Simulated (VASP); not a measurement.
Given:

```xyz
8
Lattice="5.0933 0.0000 0.0000 0.0000 5.0933 0.0000 0.0000 0.0000 5.0933" Properties=species:S:1:pos:R:3 pbc="T T T"
Nb     0.0000     2.5467     3.8200
Nb     0.0000     2.5467     1.2733
Nb     3.8200     0.0000     2.5467
Nb     1.2733     0.0000     2.5467
Nb     2.5467     3.8200     0.0000
Nb     2.5467     1.2733     0.0000
Si     2.5467     2.5467     2.5467
Si     0.0000     0.0000     0.0000
```

Computed with r2SCAN meta-GGA, VASP's PBE PAW potentials (set 64) (plane waves; VASP). Numerical set-up: 400 eV cut-off, 7×7×7 Γ-centred mesh, tetrahedra with Blöchl corrections, potentials Nb_sv Si.

Give the energies of bands 36 to 49 at the high-symmetry points, in eV from the Fermi level.

```json
[
 {"band": "36", "Γ": "-1.98", "X": "-1.57", "M": "-2.14", "R": "-1.73"},
 {"band": "37", "Γ": "-1.98", "X": "-1.30", "M": "-1.81", "R": "-1.73"},
 {"band": "38", "Γ": "-1.98", "X": "-1.30", "M": "-0.75", "R": "-1.73"},
 {"band": "39", "Γ": "-1.48", "X": "-1.28", "M": "-0.03", "R": "-0.19"},
 {"band": "40", "Γ": "-0.77", "X": "-1.28", "M": "-0.03", "R": "-0.19"},
 {"band": "41", "Γ": "-0.77", "X": "-1.00", "M": "0.24", "R": "-0.19"},
 {"band": "42", "Γ": "-0.77", "X": "-1.00", "M": "0.35", "R": "-0.19"},
 {"band": "43", "Γ": "0.02", "X": "-0.30", "M": "0.35", "R": "0.26"},
 {"band": "44", "Γ": "0.02", "X": "-0.30", "M": "0.54", "R": "0.26"},
 {"band": "45", "Γ": "2.48", "X": "1.90", "M": "0.69", "R": "0.26"},
 {"band": "46", "Γ": "3.16", "X": "1.90", "M": "0.69", "R": "0.26"},
 {"band": "47", "Γ": "3.16", "X": "2.72", "M": "0.80", "R": "0.26"},
 {"band": "48", "Γ": "3.16", "X": "2.74", "M": "0.91", "R": "0.26"},
 {"band": "49", "Γ": "4.00", "X": "3.04", "M": "1.54", "R": "3.01"}
]
```

It has no gap at this level: it comes out as a metal or semimetal.

The structure comes from a computed database's Nb3Si entry (Pm-3n); how it stands against other phases isn't given here. It was relaxed first.
